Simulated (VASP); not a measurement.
A convergence study with VASP on Ti (hcp): a few settings are varied, all else stays as given below, so the limit is that of these other settings. The cell's lengths are 1 % over those of the tabulated start and one atom is moved, so it is off equilibrium.

```xyz
2
Lattice="1.4897 -2.5803 0.0000 1.4897 2.5803 0.0000 0.0000 0.0000 4.7268" Properties=species:S:1:pos:R:3 pbc="T T T"
Ti     1.4898     0.8601     1.1817
Ti     1.5504    -0.8601     3.5451
```

All values below come from PBE GGA, VASP's PBE PAW potentials (set 64) (plane waves; VASP). The last row used: ADDGRID = .TRUE., 500 eV cut-off, 16×16×9 Γ-centred mesh, first-order Methfessel-Paxton smearing of 0.10 eV, potentials Ti_sv.

| setting | E (eV/atom) | pressure (GPa) | largest force (eV/Å) | plane waves |
|---|---|---|---|---|
| ADDGRID = unset, ENCUT = 200, PREC = Low | -7.6852 | -44.66 | 0.123 | 248 |
| ADDGRID = unset, ENCUT = 200, PREC = Normal | -7.6850 | -44.66 | 0.126 | 248 |
| ADDGRID = .TRUE., ENCUT = 200, PREC = Normal | -7.6851 | -44.64 | 0.126 | 248 |
| ADDGRID = .TRUE., ENCUT = 200, PREC = Accurate | -7.7030 | -44.12 | 0.126 | 248 |
| ADDGRID = unset, ENCUT = 300, PREC = Low | -7.8053 | -4.83 | 0.098 | 446 |
| ADDGRID = unset, ENCUT = 300, PREC = Normal | -7.8042 | -4.84 | 0.099 | 446 |
| ADDGRID = .TRUE., ENCUT = 300, PREC = Normal | -7.8043 | -4.84 | 0.099 | 446 |
| ADDGRID = .TRUE., ENCUT = 300, PREC = Accurate | -7.8040 | -4.87 | 0.099 | 446 |
| ADDGRID = unset, ENCUT = 400, PREC = Low | … | … | 0.096 | 683 |
| ADDGRID = unset, ENCUT = 400, PREC = Normal | -7.8147 | -5.44 | 0.097 | 683 |
| ADDGRID = .TRUE., ENCUT = 400, PREC = Normal | -7.8147 | -5.44 | 0.097 | 683 |
| ADDGRID = .TRUE., ENCUT = 400, PREC = Accurate | … | -5.44 | 0.097 | 683 |
| ADDGRID = unset, ENCUT = 500, PREC = Low | -7.8233 | -4.79 | 0.096 | 947 |
| ADDGRID = unset, ENCUT = 500, PREC = Normal | -7.8223 | -4.81 | 0.097 | 947 |
| ADDGRID = .TRUE., ENCUT = 500, PREC = Normal | -7.8223 | -4.81 | 0.098 | 947 |
| ADDGRID = .TRUE., ENCUT = 500, PREC = Accurate | -7.8223 | -4.81 | 0.097 | 947 |

Problem. Complete the blanks.

Solution. 
- ADDGRID = unset, ENCUT = 400, PREC = Low, E (eV/atom): -7.8156
- ADDGRID = unset, ENCUT = 400, PREC = Low, pressure (GPa): -5.43
- ADDGRID = .TRUE., ENCUT = 400, PREC = Accurate, E (eV/atom): -7.8146

Left out are rungs that failed or repeat a setting and relaxations that didn't move; long series are thinned to 24 rows.

The compound is Ti in the hcp structure. The cell was not relaxed at this level, it is distorted from the ideal structure.
